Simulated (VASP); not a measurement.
Computed with PBEsol GGA, VASP's PBE PAW potentials (set 64) (plane waves; VASP).

The input files of a VASP run:

### POSCAR
```
Mn3Sn
5.5754150
  1.0000000000   0.0000000000   0.0000000000
 -0.5000000897   0.8660253990   0.0000000000
  0.0000000000   0.0000000000   0.8053235499
Mn Sn
6 2
direct
  0.8380700000   0.6761400000   0.7500000000
  0.1619300000   0.3238600000   0.2500000000
  0.1619300000   0.8380700000   0.2500000000
  0.8380700000   0.1619300000   0.7500000000
  0.3238600000   0.1619300000   0.7500000000
  0.6761400000   0.8380700000   0.2500000000
  0.6666670000   0.3333330000   0.2500000000
  0.3333330000   0.6666670000   0.7500000000
```

**KPOINTS**
```
Automatic mesh
0
Gamma
3 3 4
0 0 0
```

INCAR:
```
SYSTEM = Mn3Sn
PREC = Accurate
ENCUT = 300
EDIFF = 1E-6
NELM = 100
ALGO = Normal
LREAL = .FALSE.
LASPH = .TRUE.
ISMEAR = 1
SIGMA = 0.2
GGA = PS
LMAXMIX = 4
LWAVE = .FALSE.
LCHARG = .FALSE.
ISIF = 2
ISPIN = 2
LORBIT = 11
```

POTCAR, in this order: Mn_pv Sn_d (PBE.64 set). Program: vasp_std. The INCAR's line for the spin-polarised start is left out here.

Output of the run:

**OSZICAR**
```
       N       E                     dE             d eps       ncg     rms          rms(c)
DAV:   1     0.113358622550E+04    0.11336E+04   -0.40151E+04  2892   0.157E+03
DAV:   2     0.713468051544E+02   -0.10622E+04   -0.10119E+04  2703   0.493E+02
DAV:   3    -0.637871468011E+02   -0.13513E+03   -0.12579E+03  2759   0.171E+02
DAV:   4    -0.697523997396E+02   -0.59653E+01   -0.59027E+01  3010   0.394E+01
DAV:   5    -0.698798741990E+02   -0.12747E+00   -0.12740E+00  3163   0.612E+00    0.298E+01
DAV:   6    -0.657063864999E+02    0.41735E+01   -0.48723E+01  2830   0.411E+01    0.191E+01
DAV:   7    -0.648309374636E+02    0.87545E+00   -0.78005E+00  2850   0.181E+01    0.684E+00
DAV:   8    -0.648009806409E+02    0.29957E-01   -0.30362E-01  2961   0.215E+00    0.312E+00
DAV:   9    -0.647644744530E+02    0.36506E-01   -0.87212E-02  2977   0.142E+00    0.116E+00
DAV:  10    -0.647641008276E+02    0.37363E-03   -0.23940E-02  2823   0.102E+00    0.340E-01
DAV:  11    -0.647640370651E+02    0.63763E-04   -0.14602E-03  3118   0.255E-01    0.159E-01
DAV:  12    -0.647641305747E+02   -0.93510E-04   -0.14888E-04  2946   0.695E-02    0.842E-02
DAV:  13    -0.647641261636E+02    0.44112E-05   -0.34565E-05  3033   0.342E-02    0.233E-02
DAV:  14    -0.647641266366E+02   -0.47308E-06   -0.54682E-06  2417   0.133E-02
   1 F= -.64764127E+02 E0= -.64765875E+02  d E =0.524431E-02  mag=    17.7002
```

**OUTCAR**
```
------------------------ aborting loop because EDIFF is reached ----------------------------------------
  FORCE on cell =-STRESS in cart. coord.  units (eV):
  Direction    XX          YY          ZZ          XY          YZ          ZX
  --------------------------------------------------------------------------------------
  Total       -5.4378932     -5.4378931     -6.5019030      0.0000006     -0.0000000     -0.0000000
  in kB      -72.0789793    -72.0789786    -86.1823715      0.0000075     -0.0000000     -0.0000000
  external PRESSURE =     -76.7801098 kB  Pullay stress =       0.0000000 kB
  volume of cell :      120.87
      direct lattice vectors                 reciprocal lattice vectors
     5.575415000  0.000000000  0.000000000     0.179358846  0.103552897  0.000000000
    -2.787708000  4.828451000  0.000000000     0.000000000  0.207105757  0.000000000
     0.000000000  0.000000000  4.490013000     0.000000000  0.000000000  0.222716504
 POSITION                                       TOTAL-FORCE (eV/Angst)
 -----------------------------------------------------------------------------------
      2.78771      3.26471      3.36751        -0.000000      0.135215      0.000000
     -0.00000      1.56374      1.12250         0.000000     -0.135215      0.000000
     -1.43347      4.04658      1.12250        -0.117099      0.067607      0.000000
      4.22117      0.78187      3.36751         0.117099     -0.067607      0.000000
      1.35424      0.78187      3.36751        -0.117099     -0.067607      0.000000
      1.43347      4.04658      1.12250         0.117099      0.067607      0.000000
      2.78771      1.60948      1.12250        -0.000000      0.000000      0.000000
     -0.00000      3.21897      3.36751         0.000000      0.000000      0.000000
 -----------------------------------------------------------------------------------
    total drift:                                0.000818     -0.000472      0.001509
  FREE ENERGIE OF THE ION-ELECTRON SYSTEM (eV)
  ---------------------------------------------------
  free  energy   TOTEN  =       -64.7641266366 eV

  energy  without entropy=      -64.7693709500  energy(sigma->0) =      -64.76587474

 total charge

# of ion       s       p       d       tot
------------------------------------------
    1        0.308   6.245   5.075  11.629
    2        0.308   6.245   5.075  11.629
    3        0.308   6.245   5.075  11.629
    4        0.308   6.245   5.075  11.629
    5        0.308   6.245   5.075  11.629
    6        0.308   6.245   5.075  11.629
    7        1.087   1.356  10.059  12.501
    8        1.087   1.356  10.059  12.501
--------------------------------------------------
tot          4.023  40.184  50.569  94.776

 magnetization (x)

# of ion       s       p       d       tot
------------------------------------------
    1        0.001   0.013   2.903   2.918
    2        0.001   0.013   2.903   2.918
    3        0.001   0.013   2.903   2.918
    4        0.001   0.013   2.903   2.918
    5        0.001   0.013   2.903   2.918
    6        0.001   0.013   2.903   2.918
    7       -0.028  -0.161   0.017  -0.171
    8       -0.028  -0.161   0.017  -0.171
--------------------------------------------------
tot         -0.047  -0.243  17.453  17.163
```
(Selected blocks of OUTCAR.)

At this cut-off the stress carries a Pulay error, which pulls relaxed volumes low. The run has a spin-polarised start. Other spin orders were not tried in this run. The Mn moments end parallel: this is a ferromagnetic state, not the ground state. Real Mn3Sn is a non-collinear antiferromagnet with almost no net moment, which a collinear run like this one can't describe.

The structure comes from a computed database's Mn3Sn entry; how it stands against other phases isn't given here. The cell was not relaxed at this level. The k-mesh is coarse (spacing up to 0.43 per Å, 2π included), so the numbers may not be converged in it.
